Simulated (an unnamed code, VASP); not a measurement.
# Cross-check of TiO2 between VASP and the unnamed code

Aim: how closely do two programs agree when they are given the same cell, functional and k mesh? The structure shown is the start of the unnamed-code relaxation below; VASP solves that cell, so the two are compared at the walk's first step.

Calculated with the unnamed code; plane waves, with VASP 6.6.1 beside it; PBE.

### 1. The starting structure

The cell holds 3 atoms: 1 Ti and 2 O. Cell: a = 3.020 Å, b = 3.020 Å, c = 28.308 Å, α = 90.0°, β = 90.0°, γ = 120.0°. Vacuum lies along c. The height across the vacuum is the one that the program set for its solve, not the one typed.

### 2. The unnamed code: relaxation, PBE

The unnamed code runs on its default PAW (the set named soft_2) files.

The two programs are compared at the cell with which this relaxation starts, whose forces are those of its first step.

File input.yaml:

```yaml
crystal:
  lattice:
    - [3.02, 0.0, 0.0]
    - [-1.51, 2.6154, 0.0]
    - [0.0, 0.0, 20.0]
  atoms:
    - { symbol: Ti, position: [0.0, 0.0, 0.5] }
    - { symbol: O, position: [0.333333, 0.666667, 0.55635] }
    - { symbol: O, position: [0.666667, 0.333333, 0.44365] }
  periodic: [true, true, false]
kpoints:
  mp_grid: { grid: [9, 9, 1] }
hamiltonian:
  xc: pbe
scf:
  occupations: { method: gaussian, width: 0.1 }
output:
  forces: true
  stress: true
  eigenvalues: true
relax:
  adjacent_minimum: "off"
  f_tol: 0.05
  max_steps: 80
  cell: { stress_2d_tol: 0.02 }
```

Started as:

```bash
> dft run input.yaml --threads 8 --pin off --max-ram 14336MiB --backend cpu --events-out ev --progress --plain --runs-dir out
```

Numbers of over 12 decimals in the logs are rounded to 6 here.

The program printed:

```text
Warning: crystal.periodic: the lattice vector that does not repeat stood 0.000° off the slab's normal, 20.000 Å along it as the deck builds it. The run solves the slab on a vector along the normal, 28.308 Å long, with every atom where it was (on the deck's vector they left 17.75 Å outside them, and the widest stretch free of ions among them is 1.13 Å). A fractional position that the run reports is one of the run's ce [...]
Warning: the atoms were moved onto the symmetric positions of the space group found under crystal.symmetry.tolerance 1.0e-5 (fractional; no operation is sought that the atoms, as they stand in a round, miss by more than twice it, and no atom is moved by as much as it), and the run uses the moved positions. Before a round's move an operation carried an atom to 3.02e-6 Å from where it should land, the largest such dist [...]
[...]
Initial wavefunctions: pseudopotential atomic-orbital guess (no wavefunctions were taken with the density)
iter 1 solved again at ethr=2.30e-7 eV; its pass at ethr=3.10e-3 eV (dr2=5.53e-5 eV) is discarded
SCF iter   1: F=—  HF=-3638.318201 eV  |F-HF|=—  |Δ(HF+E_count)|=         —  Δρ=7.10e-5  dr2=1.67e-6  ethr=2.30e-7  ⟨swp⟩=5.4  Hψ=2287  notcnv=0
preconditioner: auto → none  [insulator: Δε(μ)=2.749 eV  Ē_g=9.935 eV  σ=0.100 eV  W_gap=1.00  n_scr=16 (ndim 8)  ℏωp=10.0 eV  f_vac=0.822  D(μ)=0.00/eV (n_scr^D=0)  ε∞_Penn≈2.0]
SCF iter   2: F=—  HF=-3638.318296 eV  |F-HF|=—  |Δ(HF+E_count)|=   9.50e-5  Δρ=3.93e-5  dr2=1.85e-6  ethr=6.97e-9  ⟨swp⟩=3.8  Hψ=434  notcnv=0
SCF iter   3: F=—  HF=-3638.318296 eV  |F-HF|=—  |Δ(HF+E_count)|=   5.27e-7  Δρ=3.42e-5  dr2=1.89e-6  ethr=6.97e-9  ⟨swp⟩=2.4  Hψ=312  notcnv=0
SCF iter   4: F=—  HF=-3638.318296 eV  |F-HF|=—  |Δ(HF+E_count)|=   7.97e-8  Δρ=5.35e-6  dr2=1.72e-8  ethr=6.97e-9  ⟨swp⟩=3.2  Hψ=365  notcnv=0
SCF iter   5: F=—  HF=-3638.318296 eV  |F-HF|=—  |Δ(HF+E_count)|=   2.49e-8  Δρ=1.22e-6  dr2=1.08e-9  ethr=7.18e-11  ⟨swp⟩=3.2  Hψ=432  notcnv=0
SCF iter   6: F=—  HF=-3638.318296 eV  |F-HF|=—  |Δ(HF+E_count)|=  2.18e-10  Δρ=5.56e-7  dr2=1.83e-10  ethr=4.48e-12  ⟨swp⟩=3.1  Hψ=399  notcnv=0
SCF iter   7: F=—  HF=-3638.318296 eV  |F-HF|=—  |Δ(HF+E_count)|=  2.06e-10  Δρ=7.58e-8  dr2=8.76e-12  ethr=1.00e-12  ⟨swp⟩=3.0  Hψ=436  notcnv=0
SCF iter   8: F=-3638.318296 eV  HF=-3638.318296 eV  |F-HF|=1.09e-11  |Δ(HF+E_count)|=  4.55e-12  Δρ=4.04e-8  dr2=1.79e-12  ethr=1.00e-12  ⟨swp⟩=11.5  Hψ=1234  notcnv=0
SCF 6 converged in 8 iterations: F = -3638.318296 eV  dr2 = 1.79e-12
relax step   6: F+E_penalty+E_count = -3638.31829605 eV  Δ(F+E_penalty+E_count) = +2.658e-3 eV  max|allowed force component| = 1.211e-3 eV/Å  Δτ_max = 0.0000 Å  P = -0.073 N/m  Ω = 219.250 Å³  fix = [c, alpha, beta]  reactions: c -0.000 N/m  stress off target by 7.29e-2 N/m on what of the cell is left free  SCF on the basis re-selected at this cell (its energy is not comparable with the rows above)  (8 SCF iters)
[...]
relax step   7: F+E_penalty+E_count = -3638.31841538 eV  Δ(F+E_penalty+E_count) = -1.193e-4 eV  max|allowed force component| = 3.215e-5 eV/Å  Δτ_max = 0.0005 Å  P = -0.003 N/m  Ω = 219.095 Å³  energy of the carried Pulay correction = +1.057e-4 eV  fix = [c, alpha, beta]  reactions: c -0.000 N/m  (4 SCF iters, dr2 threshold 8.84e-9 eV, accepted)
[...]
relax step   8: F+E_penalty+E_count = -3638.31833785 eV  Δ(F+E_penalty+E_count) = +7.753e-5 eV  max|allowed force component| = 4.948e-5 eV/Å  Δτ_max = 0.0000 Å  P = -0.004 N/m  Ω = 219.095 Å³  fix = [c, alpha, beta]  reactions: c -0.000 N/m  stress off target by 4.46e-3 N/m on what of the cell is left free  SCF on the basis re-selected at this cell (its energy is not comparable with the rows above)  (6 SCF iters)
basis re-selected at this cell: Δ(F+E_penalty+E_count) = +7.753e-5 eV, ΔP = -0.001 N/m vs the last step (what re-selecting the basis moved, of the pressure what is left beyond the Pulay correction that the steps carried, after the strain that the cell walked since its last selection, with what the two solves' SCF thresholds leave and, on support functions, any second-order correction that the steps lacked; it is no m [...]
SCF converged after 6 iterations
Free energy (F): -3638.318338 eV
Harris-Foulkes:  -3638.318338 eV  (|F-HF|=1.09e-11)
Internal energy: -3638.318338 eV  (E = F + TS)
E sigma→0 (E₀):  -3638.318338 eV
Fermi energy:    -6.953372 eV
--- Per-component energies (eV) ---
  E_band       = -597.980905
  E_kinetic    = 622.113548
  E_local      = -42781.224134  (includes V_loc(G=0)·N_el)
  E_nonlocal   = 98.327441
  E_hartree    = 21005.998175
  E_xc         = -246.082903
  E_vxc        = -311.591612  (∫ρ·V_xc dr)
  E_paw        = -1360.702913  (= ΣΔE_a)
  E_vpaw       = -237.607620  (= ΣTr[D̂ρ^β])
  E_aug_tail   = 0.005130  (compensation charges beyond the density's cutoff)
  E_ewald      = 19023.247319
  E_smearing   = -0.000000  (= −TS)
  E_closure    = -0.000000  (closes the sum)
  Σ components = -3638.318338   (vs F -3638.318338, Δ=0.00e0)
--- Forces (eV/Å), atoms counted from 1 ---
  atom   1  Ti     0.00000000     0.00000000     0.00000000
  atom   2  O     -0.00000000    -0.00000000     0.00004948
  atom   3  O      0.00000000     0.00000000    -0.00004948
  max |Σ_I F_I| component: 2.10e-30 eV/Å
--- 2D stress c σ (N/m, compression-positive) ---
       -0.004464       0.000000       0.000000
       -0.000000      -0.004464       0.000000
        0.000000       0.000000      -0.000000
  P = ½ c Tr σ = -0.0045 N/m
--- Band table (eV; the first three rows and the last of 12) ---
  k-point 0: bands = ["-64.5959", "-40.8657", "-40.5880", "-40.5880", "-25.7010", "-23.9281", "-11.9247", "-11.9081", "-11.9081", "-8.9349", "-8.4710", "-8.4710", "-5.5804", "-5.5804", "-3.8742", "-1.3976"]
  k-point 1: bands = ["-64.5876", "-40.8509", "-40.6589", "-40.6013", "-25.5424", "-24.0093", "-11.9810", "-11.7830", "-11.7544", "-9.0824", "-8.7283", "-8.6712", "-5.4230", "-5.3035", "-3.9238", "-1.7965"]
  k-point 2: bands = ["-64.5665", "-40.8409", "-40.8063", "-40.6347", "-25.1489", "-24.1961", "-12.0482", "-11.4758", "-11.3506", "-10.1360", "-9.1899", "-8.3489", "-5.2226", "-4.8249", "-4.0953", "-2.3106"]
  k-point 11: bands = ["-64.5156", "-40.9803", "-40.9803", "-40.7202", "-24.3863", "-24.3863", "-11.7639", "-11.7639", "-11.0599", "-9.7208", "-9.7208", "-9.3595", "-5.3715", "-4.3058", "-4.3058", "-2.0045"]
--- Relaxed structure (6 steps of the walk, 6 accepted, 2 SCFs on fresh bases) ---
  F+E_penalty+E_count = -3638.31833785 eV   max|allowed force component| = 4.948e-5 eV/Å   (the final SCF, on the basis selected at the relaxed cell)
  cell:  # Å, volume = 219.0951 Å³
    - [2.989485, 0.0, 0]
    - [-1.494743, 2.588970, 0]
    - [0, 0, 28.308]
  atoms:
    - { symbol: Ti, position: [0, 0, 0.353257] }
    - { symbol: O, position: [0.333333, 0.666667, 0.387339] }
    - { symbol: O, position: [0.666667, 0.333333, 0.319175] }
```

Wall time 4.4 s (8 threads of Arm Neoverse V2, shared host); peak memory 0.57 GiB.

The column dr2 measures how far the density is from self-consistency, as an energy; F and HF (Harris–Foulkes) agree once it is small.

### 3. VASP: single point, PBE, start cell, pair 1

The same cell, functional, mesh and smearing now go to VASP, with its own data sets.

Lines of VASP's logs that name or quote its potential files are left out.

File INCAR:

```
SYSTEM = TiO2
PREC = Accurate
ENCUT = 520
EDIFF = 1E-06
NELM = 120
ISMEAR = 0
SIGMA = 0.1
LREAL = .FALSE.
ALGO = Normal
GGA = PE
NBANDS = 18
LASPH = .TRUE.
LORBIT = 11
LWAVE = .FALSE.
LCHARG = .FALSE.
ISIF = 2
LDIPOL = .TRUE.
IDIPOL = 3
DIPOL = 0.5 0.5 0.353
LVHAR = .TRUE.
GGA_COMPAT = .FALSE.
EFERMI = MIDGAP
NELMDL = -8
KPAR = 2
```

File POSCAR:

```
TiO2
1.0
    3.0200020000      0.0000000000      0.0000000000
   -1.5100010000      2.6153980000      0.0000000000
    0.0000000000      0.0000000000     28.3080000000
Ti O
1 2
Direct
    0.0000000000      0.0000000000      0.3532570298
    0.3333333333      0.6666666667      0.3930690970
    0.6666666667      0.3333333333      0.3134449626
```

File KPOINTS:

```
Automatic mesh
0
Gamma
9 9 1
0 0 0
```

PAW data sets: Ti_sv and O (PBE family, release 64).

Started as:

```bash
> mpirun -np 2 vasp_std
```

The program printed:

```text
[banner, memory and clock lines left out]
running    2 mpi-ranks, on    1 nodes
 distrk:  each k-point on    1 cores,    2 groups
 distr:  one band on    1 cores,    1 groups

 POSCAR found type information on POSCAR TiO
 POSCAR found :  2 types and       3 ions
 LDA part: xc-table for (Slater+PW92), standard interpolation
 POSCAR, INCAR and KPOINTS ok, starting setup
 FFT: planning ... GRIDC
 FFT: planning ... GRID_SOFT
 FFT: planning ... GRID
 WAVECAR not read
 entering main loop
       N       E                     dE             d eps       ncg     rms          rms(c)
DAV:   1     0.223361806034E+03    0.22336E+03   -0.11605E+04   528   0.106E+03
DAV:   2     0.297321115722E+01   -0.22039E+03   -0.21172E+03   598   0.288E+02
DAV:   3    -0.329296205524E+02   -0.35903E+02   -0.35782E+02   652   0.121E+02
DAV:   4    -0.344315357616E+02   -0.15019E+01   -0.14996E+01   632   0.234E+01
DAV:   5    -0.345291191458E+02   -0.97583E-01   -0.97551E-01   678   0.445E+00
DAV:   6    -0.345312071007E+02   -0.20880E-02   -0.20878E-02   614   0.644E-01
DAV:   7    -0.345312523541E+02   -0.45253E-04   -0.45253E-04   688   0.904E-02
DAV:   8    -0.345312527569E+02   -0.40272E-06   -0.40264E-06   614   0.981E-03    0.193E+01
DAV:   9    -0.278373021266E+02    0.66940E+01   -0.59091E+01   594   0.758E+01    0.140E+01
DAV:  10    -0.265604404250E+02    0.12769E+01   -0.27344E+01   584   0.438E+01    0.684E+00
DAV:  11    -0.263611796100E+02    0.19926E+00   -0.69747E-01   472   0.708E+00    0.548E+00
DAV:  12    -0.263154751572E+02    0.45704E-01   -0.48259E+00   518   0.209E+01    0.539E+00
DAV:  13    -0.259752078001E+02    0.34027E+00   -0.20422E+00   572   0.119E+01    0.397E-01
DAV:  14    -0.259809973426E+02   -0.57895E-02   -0.81017E-02   504   0.262E+00    0.531E-01
[...]
DAV:  22    -0.259781542340E+02   -0.30766E-05   -0.10767E-06   424   0.101E-02    0.106E-02
DAV:  23    -0.259781936509E+02   -0.39417E-04   -0.16036E-05   516   0.409E-02    0.479E-03
DAV:  24    -0.259782045651E+02   -0.10914E-04   -0.16211E-06   444   0.800E-03    0.716E-03
DAV:  25    -0.259782159423E+02   -0.11377E-04   -0.33903E-06   432   0.167E-02    0.805E-04
DAV:  26    -0.259782178950E+02   -0.19527E-05   -0.61731E-07   312   0.532E-03    0.171E-03
DAV:  27    -0.259782195708E+02   -0.16758E-05   -0.84247E-08   324   0.213E-03    0.204E-03
DAV:  28    -0.259782205957E+02   -0.10249E-05   -0.17250E-07   286   0.371E-03    0.466E-04
DAV:  29    -0.259782209697E+02   -0.37408E-06   -0.58054E-08   296   0.160E-03
   1 F= -.25978221E+02 E0= -.25978221E+02  d E =-.258371E-58
```

Hardware: 2 MPI ranks of Intel Xeon Platinum 8488C (Sapphire Rapids), shared host.

Parts of OUTCAR (step 3):

```text
ion  position               nearest neighbor table
   1  0.000  0.000  0.353-   3 2.08   2 2.08   3 2.08   2 2.08   3 2.08   2 2.08
   2  0.333  0.667  0.393-   1 2.08   1 2.08   1 2.08
   3  0.667  0.333  0.313-   1 2.08   1 2.08   1 2.08

  LATTYP: Found a hexagonal cell.
 ALAT       =     3.0200020000
 C/A-ratio  =     9.3735037262

 Subroutine GETGRP returns: Found 12 space group operations
 (whereof  6 operations were pure point group operations)

The static configuration has the point symmetry C_3v.
 The point group associated with its full space group is D_3d.

 Found     12 irreducible k-points:

   k-points           NKPTS =     12   k-points in BZ     NKDIM =     12   number of bands    NBANDS=     18

   dimension x,y,z NGX =    24 NGY =   24 NGZ =  216
   dimension x,y,z NGXF=    48 NGYF=   48 NGZF=  432

   ENCUT  =  520.0 eV  38.22 Ry    6.18 a.u.   5.62  5.62 52.63*2*pi/ulx,y,z

   NELECT =      24.0000    total number of electrons

 k-points in reciprocal lattice and weights: Automatic mesh
   0.00000000  0.00000000  0.00000000       0.012
   0.11111111 -0.00000000  0.00000000       0.074
   0.22222222 -0.00000000  0.00000000       0.074
   0.33333333 -0.00000000  0.00000000       0.074
   0.44444444 -0.00000000  0.00000000       0.074
   0.11111111  0.11111111  0.00000000       0.074
   0.22222222  0.11111111  0.00000000       0.148
   0.33333333  0.11111111  0.00000000       0.148
   0.44444444  0.11111111  0.00000000       0.074
   0.22222222  0.22222222  0.00000000       0.074
   0.33333333  0.22222222  0.00000000       0.148
   0.33333333  0.33333333  0.00000000       0.025

 dipolmoment           0.000000      0.000000      0.000003 electrons x Angstroem

 average (electrostatic) potential at core
       1 -87.7762       2 -80.4707       3 -80.4707

 E-fermi :  -5.8282

 k-point     1 :       0.0000    0.0000    0.0000
  band No.  band energies     occupation
    ...
      8      -9.5449      2.00000
      9      -9.5449      2.00000
     10      -7.4296      2.00000
     11      -6.9671      2.00000
     12      -6.9671      2.00000
     13      -4.5215      0.00000
     14      -4.5215      0.00000
     15      -3.4330      0.00000
     16      -1.4011      0.00000
     17      -1.4011      0.00000
    ...

 k-point     2 :       0.1111   -0.0000    0.0000
  band No.  band energies     occupation
    ...
      8      -9.7149      2.00000
      9      -9.4571      2.00000
     10      -7.5369      2.00000
     11      -7.2069      2.00000
     12      -7.1891      2.00000
     13      -4.4489      0.00000
     14      -4.2889      0.00000
     15      -3.4277      0.00000
     16      -1.6494      0.00000
     17      -1.4202      0.00000
    ...

 k-point     3 :       0.2222   -0.0000    0.0000
  band No.  band energies     occupation
    ...
      8      -9.6359      2.00000
      9      -9.2654      2.00000
     10      -8.5903      2.00000
     11      -7.5701      2.00000
     12      -7.0191      2.00000
     13      -4.4388      0.00000
     14      -3.8764      0.00000
     15      -3.3962      0.00000
     16      -1.9349      0.00000
     17      -1.4265      0.00000
    ...

  Total       -3.6541114     -3.6541101     -6.4600939     -0.0000000      0.0000000     -0.0000000
  in kB      -26.1841306    -26.1841216    -46.2908560     -0.0000000      0.0000000     -0.0000000
  external PRESSURE =     -32.8863694 kB  Pullay stress =       0.0000000 kB

  energy-cutoff  :      520.00
  volume of cell :      223.59
      direct lattice vectors                 reciprocal lattice vectors
     3.020002000  0.000000000  0.000000000     0.331125609  0.191175492  0.000000000
    -1.510001000  2.615398000  0.000000000     0.000000000  0.382350984  0.000000000
     0.000000000  0.000000000 28.308000000     0.000000000  0.000000000  0.035325703

 POSITION                                       TOTAL-FORCE (eV/Angst)
 -----------------------------------------------------------------------------------
      0.00000      0.00000     10.00000        -0.000000      0.000000      0.000000
     -0.00000      1.74360     11.12700         0.000000      0.000000     -2.844435
      1.51000      0.87180      8.87300        -0.000000     -0.000000      2.844435
 -----------------------------------------------------------------------------------
    total drift:                                0.000000      0.000000      0.000035

  FREE ENERGIE OF THE ION-ELECTRON SYSTEM (eV)
  ---------------------------------------------------
  free  energy   TOTEN  =       -25.9782209697 eV

  energy  without entropy=      -25.9782209697  energy(sigma->0) =      -25.97822097

 vacuum level on the upper side and lower side of the slab         1.835         1.835

 total charge
# of ion       s       p       d       tot
------------------------------------------
    1        2.186   6.220   1.648  10.054
    2        1.579   3.363   0.000   4.942
    3        1.579   3.363   0.000   4.942
--------------------------------------------------
tot          5.344  12.947   1.648  19.939

[... 3 further parts left out ...]
```

This run has no spin polarisation, so a moment on Ti, if there is one, isn't seen.

### 4. Differences

Known differences besides the potentials themselves: the unnamed code cuts the interaction across the vacuum, VASP repeats the sheet with a dipole correction (LDIPOL); the unnamed code takes its cutoff from its data sets, VASP runs at 520 eV. Total energies have different zeros and are not compared.

Forces (eV/Å; atoms numbered as in POSCAR):

| atom | unnamed code x, y, z | VASP x, y, z |
| --- | --- | --- |
| Ti1 | 0.000, 0.000, 0.000 | 0.000, 0.000, 0.000 |
| O2 | 0.000, 0.000, -2.899 | 0.000, 0.000, -2.844 |
| O3 | 0.000, 0.000, 2.899 | 0.000, 0.000, 2.844 |

The forces differ by 26 meV/Å r.m.s., which is 1.9 % of the r.m.s. force of 1.341 eV/Å (both taken over all components). Where the cell holds vacuum, a pressure given here is an average over it and none of the material.

### 5. The unnamed code: relaxation, PBE

The two programs are compared at the cell with which this relaxation starts, whose forces are those of its first step. This pair takes another cell of the material, with 9 atoms against 3 for the pair before.

The structure compared here is the start of the unnamed-code relaxation; VASP solves that cell, so the two are compared at the walk's first step.

File input.yaml:

```yaml
crystal:
  lattice:
    - [4.4841288939, 2.588913024, 0.0]
    - [0.0, 5.1778260479, 0.0]
    - [0.0, 0.0, 28.308]
  atoms:
    - { symbol: Ti, position: [4.19e-07, 0.999999581, 0.3454853752] }
    - { symbol: Ti, position: [0.3333333333, 0.3333333333, 0.3532569326] }
    - { symbol: Ti, position: [0.6666662477, 0.6666670856, 0.3610284998] }
    - { symbol: O, position: [-0.0018813095, 0.3370958617, 0.3873407302] }
    - { symbol: O, position: [0.3370958617, 0.6647854278, 0.3873407128] }
    - { symbol: O, position: [0.6647851748, 0.998118847, 0.3873407215] }
    - { symbol: O, position: [0.329570805, 1.0018811047, 0.3191733468] }
    - { symbol: O, position: [0.6685479055, 0.329570805, 0.3191733295] }
    - { symbol: O, position: [1.001881153, 0.6685481585, 0.3191733381] }
  periodic: [true, true, false]
kpoints:
  mp_grid: { grid: [6, 6, 1] }
hamiltonian:
  xc: pbe
scf:
  occupations: { method: fixed }
output:
  forces: true
  stress: true
  eigenvalues: true
  write_density: true
  write_potential: true
  elf: true
  volumetric_format: npy
relax:
  adjacent_minimum: "off"
  f_tol: 0.002
  max_steps: 120
  cell: { stress_2d_tol: 0.005 }
```

Started as:

```bash
> dft run input.yaml --threads 8 --pin off --max-ram 14336MiB --backend cpu --events-out ev --progress --plain --runs-dir out
```

The program printed:

```text
[...]
Crystal: 9 atoms, lattice volume = 657.256 Å³
Basis set: ecut = 420 eV, 12833 PW (Γ), exchange–correlation on 72×72×384 points (8 copies of the dense FFT grid, shifted against one another)
Bands: 45, of which v1, the nominal top of the filled ones, is band 36 counted from 1 (35 counted from 0)
Symmetry: 6 space group operations
[...]
- { symbol: Ti, position: [0.333333, 0.333333, 0.353257] }
    - { symbol: Ti, position: [0.666667, 0.666667, 0.361374] }
    - { symbol: O, position: [0.00140768, 0.332446, 0.387558] }
    - { symbol: O, position: [0.332446, 0.666146, 0.387558] }
    - { symbol: O, position: [0.666146, 1.001408, 0.387558] }
    - { symbol: O, position: [0.334221, 1.000520, 0.318956] }
    - { symbol: O, position: [0.665259, 0.334221, 0.318956] }
    - { symbol: O, position: [1.000520, 0.665259, 0.318956] }
[key lines of the parts left out:]
SCF converged after 8 iterations
Free energy (F): -10915.022693 eV
Fermi energy:    -8.280362 eV
P = ½ c Tr σ = 0.0003 N/m
```

The job ended after 23 s (8 threads of Arm Neoverse V2, shared host; peak memory 1.6 GiB).

[end of part 1 of 2]

[Lines on the potential files, build, host, timing and source positions are cut from VASP's logs without a mark.]

[Logs are printed without paths, hosts, clocks, repeated set-up lines and the standing remarks that a program may print on its own settings, such as how far it seeks lower states.]

[Hosts, paths, dates, database ids (printed as entryN), source tags and the programs' standing remarks are cut or masked in the printed files.]

[VASP runs that did not converge can be left out without a line of their own.]
